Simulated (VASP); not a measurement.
A convergence study with VASP on Os (hcp): one setting is varied, all else stays as given below, so the limit is that of these other settings. The cell's lengths are 1 % over those of the tabulated start and one atom is moved, so it is off equilibrium.

```xyz
2
Lattice="1.3786 -2.3879 0.0000 1.3786 2.3879 0.0000 0.0000 0.0000 4.3632" Properties=species:S:1:pos:R:3 pbc="T T T"
Os     1.3786     0.7960     1.0908
Os     1.4392    -0.7960     3.2724
```

All values below come from PBE GGA, VASP's PBE PAW potentials (set 64) (plane waves; VASP). The tightest run used: 1000 eV cut-off, 17×17×10 Γ-centred mesh, first-order Methfessel-Paxton smearing of 0.10 eV, potentials Os.

**Question.** The settings run are ENCUT = 150; ENCUT = 250; ENCUT = 350; ENCUT = 450; ENCUT = 550; ENCUT = 600; ENCUT = 650; ENCUT = 700; ENCUT = 750; ENCUT = 800; ENCUT = 850; ENCUT = 1000. From which on does the energy per atom stay within 0.01 eV/atom of the tightest run?

**Answer.** From ENCUT = 350 on: it is off by 0.0042 there and by no more than 0.01 in any finer run, while ENCUT = 250 is off by 0.0145.
| setting | E (eV/atom) | pressure (GPa) | largest force (eV/Å) | plane waves | difference judged (eV/atom) |
|---|---|---|---|---|---|
| ENCUT = 150 | -11.7388 | -108.11 | 0.708 | 127 | 0.4997 |
| ENCUT = 250 | -11.2245 | -3.60 | 0.558 | 275 | 0.0145 |
| ENCUT = 350 | -11.2348 | -3.35 | 0.561 | 446 | 0.0042 |
| ENCUT = 450 | -11.2379 | -2.38 | 0.562 | 640 | 0.0011 |
| ENCUT = 550 | -11.2389 | -2.42 | 0.563 | 852 | 0.0002 |
| ENCUT = 600 | -11.2394 | -2.32 | 0.563 | 992 | 0.0003 |
| ENCUT = 650 | -11.2395 | -2.28 | 0.563 | 1092 | 0.0004 |
| ENCUT = 700 | -11.2395 | -2.28 | 0.563 | 1226 | 0.0005 |
| ENCUT = 750 | -11.2394 | -2.25 | 0.563 | 1363 | 0.0003 |
| ENCUT = 800 | -11.2392 | -2.25 | 0.563 | 1496 | 0.0001 |
| ENCUT = 850 | -11.2391 | -2.25 | 0.563 | 1665 | 0.0000 |
| ENCUT = 1000 | -11.2391 | -2.25 | 0.563 | 2098 | 0.0000 |

Left out are rungs that failed or repeat a setting and relaxations that didn't move; long series are thinned to 24 rows.

The compound is Os in the hcp structure. The cell was not relaxed at this level, it is distorted from the ideal structure.
